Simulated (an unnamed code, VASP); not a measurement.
# AlRh (Al-Rh-Rh-Al stack, (100) layers) in two plane-wave programs, part 2 of 2

One calculation is typed for both programs; each brings its own data sets. How far apart do they land? The cell is taken from a series of runs on this material, whose earlier steps may have relaxed, scaled, displaced or heated it; both programs get it as it stands.

VASP 6.6.1 and the unnamed code.

So far: Set-up; VASP: zone-centre phonons, PBEsol.

## 3. The unnamed code: zone-centre phonons, PBEsol

Level of this step: the unnamed code beside VASP: Kohn-Sham DFT, plane waves, PBEsol (unnamed code).

The unnamed code runs on its PAW soft_1 files.

The same cell, functional, mesh and smearing now go to the unnamed code, which takes its cutoff from its data sets.

Contents of input.yaml:

```yaml
crystal:
  lattice:
    - [3.0466293398, 0.0, 0.0]
    - [0.0, 3.0466293398, 0.0]
    - [0.0, 0.0, 35.199999824]
  atoms:
    - { symbol: Al, position: [0.0, 0.0, 0.1797889815] }
    - { symbol: Rh, position: [0.5, 0.5, 0.2098008549] }
    - { symbol: Rh, position: [0.0, 0.0, 0.2646309657] }
    - { symbol: Al, position: [0.5, 0.5, 0.2946428391] }
  periodic: [true, true, false]
kpoints:
  mp_grid: { grid: [6, 6, 1] }
hamiltonian:
  xc: pbesol
  pseudopotentials: { kind: paw, paw: { folder: soft_1 }, xc_functional: pbe }
scf:
  occupations: { method: methfessel_paxton, width: 0.2 }
output:
  eigenvalues: true
phonons:
  method: dfpt
  qmesh: [2, 2, 1]
  temperatures: { t_max: 1000, t_step: 50 }
  qpath:
    path: [[0.0, 0.0, 0.0], [0.0, 0.5, 0.0], [0.5, 0.5, 0.0], [0.0, 0.0, 0.0]]
    npoints: 10
```

On the command line:

```console
$ dft run input.yaml --threads 4 --pin off --max-ram 12288MiB --backend cpu --events-out ev --progress --plain --runs-dir out
```

Numbers of over 12 decimals in the logs are rounded to 6 here.

The program printed:

```text
Warning: crystal.symmetry: narrowed to the stabiliser of the run's FFT grids — unitary ops 16 → 8. A phonons.method: dfpt run fills in the rows of the dynamical matrix that it does not solve by its symmetry operations, which is exact only for operations that map its FFT grids onto themselves: filled in by any other, the frequencies could depend on the order in which like atoms are typed, or, by more than the grids' own error, on where the crystal sits among the grids' points. Excluded: 8 operations. The run can therefore solve more perturbations, solve them on more k-points, or both, and cost more. [rest of the remark cut]
Engine: dft, aarch64-unknown-linux-gnu
Pseudopotentials: kind: paw
Pseudopotential: Al, paw, valence charge 3, recommended cutoff 420 eV (normal), soft_1/Al.paw
Pseudopotential: Rh, paw, valence charge 17, recommended cutoff 420 eV (normal), soft_1/Rh.paw
Functional definition: PBEsol
  exchange = pbesol_x
  correlation = pbesol_c
Crystal: 4 atoms, lattice volume = 326.725 Å³
Basis set: ecut = 420 eV, 6317 PW (Γ), exchange–correlation on 48×48×480 points (8 copies of the dense FFT grid, shifted against one another)
Bands: 24, of which v1, the nominal top of the filled ones, is band 20 counted from 1 (19 counted from 0)
Symmetry: 16 space group operations
k-points: 10 of 36 (irreducible under 8 space group operations)
Non-local potential: Al, projectors of the file, l = 0: 2, l = 1: 2, l = 2: 1
Non-local potential: Rh, projectors of the file, l = 0: 3, l = 1: 2, l = 2: 2, l = 3: 1
PAW form: soft (Blöchl's): semilocal exchange-correlation on the pseudo side does not see the compensation charge
PAW frozen core: Al, regenerated for the run's functional, and the local potential with it (the file was generated under x = pbe(κ = 0.804, μ = 0.219515), c = pbe(β = 0.066725))
PAW frozen core: Rh, regenerated for the run's functional, and the local potential with it (the file was generated under x = pbe(κ = 0.804, μ = 0.219515), c = pbe(β = 0.066725))
PAW one-centre angular grid: Al, 110 points (default); XC on 64 Gauss nodes
PAW one-centre angular grid: Rh, 590 points (default); XC on 64 Gauss nodes
Initial density: superposition of atomic densities (neutral atoms: chi_scale 0, normalization atom)
Initial wavefunctions: pseudopotential atomic-orbital guess
Functional: x = pbesol(κ = 0.804, μ = 0.123457), c = pbesol(β = 0.046)
SCF iter   1: F=—  HF=-13729.681402 eV  |F-HF|=—  |Δ(HF+E_count)|=         —  Δρ=3.03e-2  dr2=6.45e0  ethr=3.10e-3  ⟨swp⟩=12.6  Hψ=1945  notcnv=0
preconditioner: auto → LDOS  [metal: Δε(μ)=0.048 eV  Ē_g=5.969 eV  σ=0.200 eV  W_gap=0.20  n_scr=20 (ndim 8)  ℏωp=10.1 eV  f_vac=0.751  D(μ)=4.05/eV (n_scr^D=16)  β→1.0]
SCF iter   2: F=—  HF=-13728.182675 eV  |F-HF|=—  |Δ(HF+E_count)|=    1.50e0  S|Δr|=    0.00e0  Δρ=2.59e-2  dr2=2.44e0  ethr=3.10e-3  ⟨swp⟩=4.6  Hψ=717  notcnv=0
SCF iter   3: F=—  HF=-13727.572123 eV  |F-HF|=—  |Δ(HF+E_count)|=   6.11e-1  S|Δr|=    0.00e0  Δρ=2.93e-3  dr2=1.89e-1  ethr=3.10e-3  ⟨swp⟩=3.8  Hψ=677  notcnv=0
SCF iter   4: F=—  HF=-13727.545730 eV  |F-HF|=—  |Δ(HF+E_count)|=   2.64e-2  S|Δr|=    0.00e0  Δρ=1.64e-3  dr2=2.05e-2  ethr=4.72e-4  ⟨swp⟩=2.8  Hψ=532  notcnv=0
SCF iter   5: F=—  HF=-13727.540304 eV  |F-HF|=—  |Δ(HF+E_count)|=   5.43e-3  S|Δr|=    0.00e0  Δρ=5.28e-4  dr2=2.05e-3  ethr=5.12e-5  ⟨swp⟩=3.4  Hψ=547  notcnv=0
SCF iter   6: F=—  HF=-13727.540273 eV  |F-HF|=—  |Δ(HF+E_count)|=   3.11e-5  S|Δr|=    0.00e0  Δρ=1.58e-4  dr2=2.75e-4  ethr=5.13e-6  ⟨swp⟩=3.3  Hψ=488  notcnv=0
SCF iter   7: F=—  HF=-13727.540296 eV  |F-HF|=—  |Δ(HF+E_count)|=   2.37e-5  S|Δr|=    0.00e0  Δρ=4.90e-5  dr2=1.22e-5  ethr=6.87e-7  ⟨swp⟩=2.9  Hψ=461  notcnv=0
SCF iter   8: F=—  HF=-13727.540315 eV  |F-HF|=—  |Δ(HF+E_count)|=   1.90e-5  S|Δr|=    0.00e0  Δρ=1.47e-5  dr2=4.38e-7  ethr=3.05e-8  ⟨swp⟩=3.3  Hψ=504  notcnv=0
SCF iter   9: F=—  HF=-13727.540386 eV  |F-HF|=—  |Δ(HF+E_count)|=   7.08e-5  S|Δr|=    0.00e0  Δρ=4.65e-6  dr2=4.62e-8  ethr=1.09e-9  ⟨swp⟩=3.5  Hψ=610  notcnv=0
SCF iter  10: F=—  HF=-13727.540386 eV  |F-HF|=—  |Δ(HF+E_count)|=   8.51e-8  S|Δr|=    0.00e0  Δρ=6.58e-7  dr2=1.72e-9  ethr=1.15e-10  ⟨swp⟩=3.5  Hψ=601  notcnv=0
SCF iter  11: F=—  HF=-13727.540386 eV  |F-HF|=—  |Δ(HF+E_count)|=   1.50e-8  S|Δr|=    0.00e0  Δρ=1.87e-7  dr2=1.66e-10  ethr=4.31e-12  ⟨swp⟩=3.3  Hψ=495  notcnv=0
SCF iter  12: F=—  HF=-13727.540386 eV  |F-HF|=—  |Δ(HF+E_count)|=   2.79e-9  S|Δr|=    0.00e0  Δρ=5.99e-8  dr2=1.91e-11  ethr=1.00e-12  ⟨swp⟩=2.1  Hψ=323  notcnv=0
SCF iter  13: F=-13727.540386 eV  HF=-13727.540386 eV  |F-HF|=5.09e-11  |Δ(HF+E_count)|=  2.73e-10  S|Δr|=    0.00e0  Δρ=1.85e-8  dr2=4.57e-13  ethr=1.00e-12  ⟨swp⟩=14.8  Hψ=1986  notcnv=0
SCF 1 converged in 13 iterations: F = -13727.540386 eV  dr2 = 4.57e-13
  greatest PAW one-centre occupation: 0.999 electrons in one spin orbital (limit 2), on the Rh atom at site 2 (counted from 0), in its partial waves of l = 0
phonons: the bands overlap, so this run is a metal and interpolates without the dipole-dipole term. If the crystal is really an insulator or semiconductor, its LO-TO splitting is missing
NSCF: frozen V_eff on 10 k-points
WARN: eigensolver did not converge (k=0): 1 band(s) unlocked after 2 eigensolves, warm-restarted (20 sweeps on the last) at ethr=1.54e-12 eV (storage-precision floor; scheduled 1.00e-12 eV) (lowest unlocked band 23, counted from 0; max residual 3.34e-4 eV among the unlocked bands, 3.34e-4 eV over every band; other slots of this pass that fall short are told together in one closing line; warning suppressed until the next SCF loop or pass starts)
WARN: eigensolver did not converge in 4 slots of this pass, the one above among them; of largest residual over every band (k=4): 1 band(s) unlocked (lowest unlocked band 23, counted from 0; max residual 6.02e-3 eV among the unlocked bands, 6.02e-3 eV over every band); of lowest unlocked band (k=0): band 23
NSCF: frozen V_eff on 16 k-points
DFPT response loops at q = (0, 0, 0) (fractional): preconditioner auto → none (partly filled bands, converged f_vac=0.762); β = 0.50; Broyden in place of MSR1
NSCF: frozen V_eff on 32 k-points
DFPT response loops at q = (0, -0.5, 0) (fractional): mixed as the last ones told, above
NSCF: frozen V_eff on 32 k-points
DFPT response loops at q = (-0.5, -0.5, 0) (fractional): mixed as the last ones told, above
SCF converged after 13 iterations
Stability not checked: this state was not tested for a lower state beside it, because cold or Methfessel-Paxton smearing, or corrected tetrahedra, fill the levels in a way that the test cannot read (fill_not_monotonic; see scf.lower_state_search)
Free energy (F): -13727.540386 eV
Harris-Foulkes:  -13727.540386 eV  (|F-HF|=5.09e-11)
Internal energy: -13727.524133 eV  (E = F + TS)
E sigma→0 (E₀):  -13727.536323 eV
Entropy (-TS):   -0.016254 eV (-4.063 meV/atom)
Fermi energy:    -3.305869 eV
--- Per-component energies (eV) ---
  E_band       = -1080.980512
  E_kinetic    = 1124.757533
  E_local      = -118491.455113  (includes V_loc(G=0)·N_el)
  E_nonlocal   = 625.125726
  E_hartree    = 58406.786591
  E_xc         = -475.998765
  E_vxc        = -563.846475  (∫ρ·V_xc dr)
  E_paw        = -7996.265270  (= ΣΔE_a)
  E_vpaw       = -589.135604  (= ΣTr[D̂ρ^β])
  E_aug_tail   = 0.000212  (compensation charges beyond the density's cutoff)
  E_ewald      = 53078.934274
  E_core_change = 0.590679  (= ΣΔE_core)
  E_smearing   = -0.016254  (= −TS)
  E_closure    = 0.000000  (closes the sum)
  Σ components = -13727.540386   (vs F -13727.540386, Δ=0.00e0)
--- Band table (eV; the first three rows and the last of 10) ---
  k-point 0: bands = [... 16 lower, -5.1703, -4.6408, -4.6408, -4.4554, -4.3066, -2.2952, -1.1742, 0.0364]
  k-point 1: bands = [... 16 lower, -5.6896, -5.2607, -4.8093, -4.3858, -3.8014, -2.0259, -0.6656, 0.4087]
  k-point 2: bands = [... 16 lower, -5.7933, -5.4554, -4.9252, -4.3463, -3.3599, -2.2285, -1.5755, -1.0793]
  k-point 9: bands = [... 16 lower, -4.0365, -4.0365, -3.6299, -3.6299, -1.2510, -1.2510, 0.0247, 0.0247]
--- Phonons (Γ-DFPT): 8 representative perturbations + reference (Σ response iterations 43) ---
  ASR residual: 2.506e-5 → 0.000e0 eV/Å²; symmetrization residual: 1.957e-5 eV/Å²
  The last average, over the group as it would stand without the narrowing to the FFT grids, took up to 5.098e-6 eV/Å² of the zone centre's force constants
  ASR residual per site (eV/Å²): 1.68e-5 2.42e-5 2.51e-5 1.92e-5
  Γ frequencies (cm⁻¹): 0.00 0.00 0.00 74.12 74.12 131.89 260.44 274.52 319.46 319.46 326.49 326.49
--- Phonons (arbitrary-q DFPT): 3 irreducible q on the 2×2×1 mesh ---
  q = [0.0000, 0.0000, 0.0000] (star 1, of the zone-centre solve; hermiticity 4.44e-6, symmetrization 3.12e-13, taken by the last average 5.79e-7): -0.00 0.00 0.00 74.12 74.12 131.89 260.44 274.52 319.46 319.46 326.49 326.49
  q = [0.0000, -0.5000, 0.0000] (star 2, 12 solved perturbations on 16 of 36 k-point pairs; hermiticity 1.18e-6, symmetrization 6.80e-10, taken by the last average 3.91e-7): 46.49 46.49 128.80 128.80 154.26 154.26 285.13 285.13 297.61 297.61 373.08 373.08
  q = [-0.5000, -0.5000, 0.0000] (star 1, 8 solved perturbations in 104 linear systems a pass and spin channel, the states on 16 of 36 k-point pairs; hermiticity 7.57e-7, symmetrization 6.14e-10, taken by the last average 1.08e-7): -9.72 -9.72 39.77 39.77 124.75 124.75 246.49 246.49 358.95 358.95 360.33 360.33
  sum rule: each row above includes the acoustic sum rule's correction from the zone centre's row sums; it moved no ω² by more than (0.44 cm⁻¹)²
  mesh force constants: q→R imaginary residual 2.14e-17; ASR residual 2.506e-5 → 0.000e0 eV/Å²; symmetrization residual 3.553e-15 eV/Å²
  interpolated dispersion: 31 rows × 12 modes
  density of states and harmonic sums: on the 20×20×1 q-mesh, interpolated from the force constants of a 2×2×1 supercell (no non-analytic term)
  largest difference from the sums on the solved wave vectors: F 2.73e-1 eV, S 3.80e-4 and C_V 1.07e-4 eV/K
  zero-point energy: 0.151170 eV/cell   skipped modes (ω ≤ 0): 5, of them read as no rigid motion or as one in doubt: 2 (5.000e-3 modes/cell left out, lowest -9.72 cm⁻¹)   left out of the sums: 1.04e-3 of the cell's modes: C_V's classical limit lies that fraction below 3 k_B per atom; for a crystal, a wire or a layer, F and S can be off by more, and a phonons.interpolated_qmesh denser along its periods is the remedy for the sampling
```

Wall time 3.8 min (4 threads of Arm Neoverse N1, shared host); peak memory 1.1 GiB.

## 4. Differences

Known differences besides the potentials themselves: the unnamed code cuts the interaction across the vacuum, VASP repeats the sheet without a dipole correction; VASP's run holds the zone centre alone; the data sets hold 40 valence electrons in the unnamed code (on its PAW soft_1 files) and 36 in VASP; the cutoff is 420 eV in the unnamed code and 500 eV in VASP; the unnamed code makes its cores anew for this functional, VASP keeps those of its PBE data sets. Total energies have different zeros and are not compared.

Compared:

| quantity | unnamed code | VASP | difference |
| --- | --- | --- | --- |
| optical mode 1 to 2 (cm⁻¹) | 74.1 | 73.1 | +1.45 % |
| optical mode 3 (cm⁻¹) | 131.9 | 131.4 | +0.39 % |
| optical mode 4 (cm⁻¹) | 260.4 | 260.0 | +0.16 % |
| optical mode 5 (cm⁻¹) | 274.5 | 274.2 | +0.11 % |
| optical mode 6 to 7 (cm⁻¹) | 319.5 | 321.9 | -0.75 % |
| optical mode 8 to 9 (cm⁻¹) | 326.5 | 329.1 | -0.80 % |

Modes are paired by rising frequency, not by their patterns, so a pair may set unlike modes beside each other; they are those without the splitting of longitudinal modes. Where the cell holds vacuum, a pressure given here is an average over it and none of the material.

## 5. Summary of results

| Property | Result |
| --- | --- |
| r.m.s. difference of the optical zone-centre modes, each program's sorted by frequency (zone-centre phonons, PBEsol) | 1.8 cm⁻¹ |
| difference in optical mode 1 to 2 (zone-centre phonons, PBEsol) | +1.5 % |

**Reading.** The r.m.s. difference of the optical zone-centre modes, each program's sorted by frequency is 1.8 cm⁻¹ (zone-centre phonons, PBEsol). The data sets hold unlike numbers of valence electrons (40 in the unnamed code and 36 in VASP), so part of the differences may come from the potentials. Among the rows given in per cent, the largest difference of the zone-centre phonons, PBEsol pair is in optical mode 1 to 2, +1.5 %. How closely two codes agree says nothing of how well the functional describes the real material.

[Lines on the potential files, build, host, timing and source positions are cut from VASP's logs without a mark.]

[Logs are printed without paths, hosts, clocks, repeated set-up lines and the standing remarks that a program may print on its own settings, such as how far it seeks lower states.]

[Hosts, paths, dates, database ids (printed as entryN), source tags and the programs' standing remarks are cut or masked in the printed files.]

[VASP runs that did not converge can be left out without a line of their own.]
